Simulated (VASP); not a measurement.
All values below come from PBE GGA, VASP's PBE PAW potentials (set 64) (plane waves; VASP).

A VASP calculation is set up with these files.

**INCAR**
```
SYSTEM  =  SrTe
PREC  =  Accurate; ENCUT  =  520; LREAL  =  .FALSE.
LASPH  =  .TRUE.; ICHARG  =  11
EDIFF  =  1E-7; NELM  =  100; ALGO  =  Normal
LMAXMIX  =  4
ISMEAR  =  0; SIGMA  =  0.05
GGA  =  PE
LWAVE  =  .FALSE.; LCHARG  =  .FALSE.; LORBIT  =  11
```

**POSCAR**
```
SrTe
1
    0.0000000000     3.3624602352     3.3624602352
    3.3624602352     0.0000000000     3.3624602352
    3.3624602352     3.3624602352     0.0000000000
Sr Te
1 1
Direct
  0.0000000000   0.0000000000   0.0000000000
  0.5000000000   0.5000000000   0.5000000000
```

**KPOINTS**
```
k-points along high-symmetry lines
15
Line-mode
Reciprocal
  0.000000   0.000000   0.000000 ! GAMMA
  0.500000   0.000000   0.500000 ! X

  0.500000   0.000000   0.500000 ! X
  0.625000   0.250000   0.625000 ! U

  0.375000   0.375000   0.750000 ! K
  0.000000   0.000000   0.000000 ! GAMMA

  0.000000   0.000000   0.000000 ! GAMMA
  0.500000   0.500000   0.500000 ! L

  0.500000   0.500000   0.500000 ! L
  0.500000   0.250000   0.750000 ! W

  0.500000   0.250000   0.750000 ! W
  0.500000   0.000000   0.500000 ! X
```

POTCAR, in this order: Sr_sv Te (PBE.64 set). Program: vasp_std. Read from the step before: CHGCAR.

Output of the run:

OSZICAR:
```
       N       E                     dE             d eps       ncg     rms          rms(c)
DAV:   1     0.733199591687E+02    0.73320E+02   -0.69751E+03  2160   0.115E+03
DAV:   2    -0.218568938688E+01   -0.75506E+02   -0.70726E+02  2576   0.204E+02
DAV:   3    -0.697810751473E+01   -0.47924E+01   -0.47130E+01  3204   0.457E+01
DAV:   4    -0.717920093367E+01   -0.20109E+00   -0.20081E+00  3264   0.849E+00
DAV:   5    -0.718198939328E+01   -0.27885E-02   -0.27882E-02  2908   0.103E+00
DAV:   6    -0.718204361374E+01   -0.54220E-04   -0.54217E-04  3032   0.123E-01
DAV:   7    -0.718204428453E+01   -0.67079E-06   -0.67076E-06  3096   0.156E-02
DAV:   8    -0.718204429816E+01   -0.13629E-07   -0.13657E-07  2404   0.202E-03
   1 F= -.71820443E+01 E0= -.71820443E+01  d E =-.160532E-21
```

### OUTCAR
```
 val. band max:        2.6487515975   @ k =   0.0000   0.0000   0.0000

 cond. band min:       4.4161436709   @ k =   0.5000   0.0000   0.5000



 k-point     1 :       0.0000    0.0000    0.0000
  band No.  band energies     occupation
      1     -32.1066      2.00000
      2     -14.0906      2.00000
      3     -14.0906      2.00000
      4     -14.0906      2.00000
      5      -7.2425      2.00000
      6       2.6488      2.00000
      7       2.6488      2.00000
      8       2.6488      2.00000
      9       5.3763      0.00000
     10       5.9446      0.00000
     11       5.9446      0.00000
     12       5.9446      0.00000

 k-point     2 :       0.0357    0.0000    0.0357
  band No.  band energies     occupation
      1     -32.1066      2.00000
      2     -14.0920      2.00000
      3     -14.0910      2.00000
      4     -14.0910      2.00000
      5      -7.2337      2.00000
      6       2.5441      2.00000
      7       2.6307      2.00000
      8       2.6307      2.00000
      9       5.4609      0.00000
     10       5.9127      0.00000
     11       5.9913      0.00000
     12       5.9913      0.00000

 k-point     3 :       0.0714    0.0000    0.0714
  band No.  band energies     occupation
      1     -32.1064      2.00000
      2     -14.0958      2.00000
      3     -14.0921      2.00000
      4     -14.0921      2.00000
      5      -7.2080      2.00000
      6       2.2820      2.00000
      7       2.5802      2.00000
      8       2.5802      2.00000
      9       5.6456      0.00000
     10       5.8227      0.00000
     11       6.1271      0.00000
     12       6.1271      0.00000

 k-point     4 :       0.1071    0.0000    0.1071
  band No.  band energies     occupation
      1     -32.1061      2.00000
      2     -14.1018      2.00000
      3     -14.0939      2.00000
      4     -14.0939      2.00000
      5      -7.1679      2.00000
      6       1.9528      2.00000
      7       2.5064      2.00000
...
```

The density is held fixed in this step, so its total energy and stress have no physical meaning. Unless said otherwise, spin-orbit coupling is left out, though it shifts the bands of the heavy elements here.

The compound is SrTe in the rock salt structure. It was relaxed first.
